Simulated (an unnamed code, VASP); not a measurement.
# Ba2Tl5V3O12: VASP and the unnamed code over several settings

```xyz
22
Lattice="8.1542 0.0000 0.0000 -4.0771 7.0618 0.0000 0.0000 0.0000 6.9213" Properties=species:S:1:pos:R:3 pbc="T T T"
Ba    0.0000    0.0000    1.6301
Ba    0.0000    0.0000    5.2912
V     4.0771    0.0000    0.0000
V    -2.0386    3.5309    0.0000
V     2.0386    3.5309    0.0000
Tl    4.0771    0.0000    3.4606
Tl   -2.0386    3.5309    3.4606
Tl    2.0386    3.5309    3.4606
Tl    0.0000    4.7079    1.5565
Tl    4.0771    2.3539    5.3648
O     1.3636    2.4246    5.6370
O     1.2955    7.0304    5.6370
O    -2.6592    4.6685    5.6370
O     1.4179    2.3932    1.2843
O     5.4407    4.6372    1.2843
O     5.3726    0.0314    1.2843
O     2.7135    4.6372    1.2843
O     2.7816    0.0314    1.2843
O     6.7363    2.3932    1.2843
O     2.6592    4.6685    5.6370
O    -1.3636    2.4246    5.6370
O    -1.2955    7.0304    5.6370
```

The cell was built by a generator and needn't be a form met in nature.

Single points on this cell with VASP 6.6.1 and the unnamed code. Each row is one pair of runs. Alike in all rows: spin: collinear, ferromagnetic start; k mesh: 4 × 4 × 4; smearing: fermi-dirac, width 0.05 eV; VASP's potentials, cutoff: VASP PAW PBE potentials, release 64 (Ba_sv, V_sv, Tl_d, O), 520 eV.

```csv
level,"unnamed code's potentials, cutoff","gap on the k mesh at the Fermi level (eV), VASP","gap on the k mesh at the Fermi level (eV), the unnamed code","pressure (GPa), VASP","pressure (GPa), the unnamed code","largest component of the traceless stress (GPa), VASP","largest component of the traceless stress (GPa), the unnamed code"
PBE,"unnamed-code PAW, 420 eV",none,none,0.7,0.2,0.44,0.47
PBE,"PseudoDojo standard (PBE files), 1143 eV",none,none,0.7,-0.1,0.44,0.43
PBE,"JTH PAW, 1800 eV",none,none,0.7,0.8,0.44,0.52
PBE,"unnamed-code NC, 1240 eV",none,none,0.7,0.2,0.44,0.51
PBE,"unnamed-code PAW earlier set, 930 eV",none,none,0.7,0.2,0.44,0.50
PBE,"SPMS NC, 1034 eV",none,none,0.7,0.2,0.44,0.47
```

Pressure (GPa): the two programs differ by at most 0.79; largest component of the traceless stress (GPa): the two programs differ by at most 0.08.

A gap of «none» marks a metal or a gap that the smearing closes.

Caveats: semilocal functionals often make such compounds metallic where correlation or magnetic order opens a gap, which also shifts bond lengths (some rows); the pressure holds a Pulay correction of +0.4 GPa for the finite cutoff (unnamed code); the starting moments weren't kept (unnamed code); this barium file gives pressures and gaps apart from those of other sets (unnamed code).

Wall times: PBE single point in the unnamed code (6 runs), 16 s to 3.6 min each on 8 threads. They ran on various AMD EPYC, Arm Neoverse and Intel Xeon processors. Each time covers all that its run computed. The hosts were shared with other jobs. The unnamed code was a development build.
